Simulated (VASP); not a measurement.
VASP runs on SrCl2 (fluorite) share one base input (PBE GGA, plane waves, VASP's PBE PAW potentials (set 64)) and change the settings named in each case.

**KPOINTS**
```
Automatic mesh
0
Gamma
5 5 5
0 0 0
```

INCAR:
```
SYSTEM = SrCl2
PREC = Accurate
ENCUT = 400
EDIFF = 1E-6
NELM = 100
ALGO = Normal
LREAL = .FALSE.
LASPH = .TRUE.
ISMEAR = 0
SIGMA = 0.05
GGA = PE
LMAXMIX = 4
LWAVE = .FALSE.
LCHARG = .FALSE.
ISIF = 2
```

File POSCAR:
```
SrCl2
1
    0.0000000000     3.4336860000     3.4647990000
    3.4963120000     0.0000000000     3.4647990000
    3.4963120000     3.4336860000     0.0000000000
Sr Cl
1 2
Direct
  0.0000000000   0.0000000000   0.0000000000
  0.2500000000   0.2500000000   0.2500000000
  0.7386510000   0.7613490000   0.7613490000
```

POTCAR, in this order: Sr_sv Cl (PBE.64 set). Program: vasp_std.

| change | pressure (GPa) | electronic steps |
|---|---|---|
| base run | 1.93 | 14 |
| EDIFF = 1E-2 | 2.51 | 8 |
| EDIFF = 1E-3 | 2.00 | 11 |
| EDIFF = 1E-4 | 2.00 | 11 |
| EDIFF = 1E-5 | 1.92 | 13 |
| EDIFF = 1E-8 | 1.93 | 17 |

 
The pressure at EDIFF = 1E-2 comes from an electronic loop stopped too early and is not a property of the crystal.

Left out are runs that ran out of time, are held back, or changed the cell or the kind of run, fixed moments of cells without a moment, rows past the twelfth, gaps on odd meshes, pressures of charged cells and columns that move by less than the noise.

The compound is SrCl2 in the fluorite structure. The cell was not relaxed at this level, it is distorted from the ideal structure.
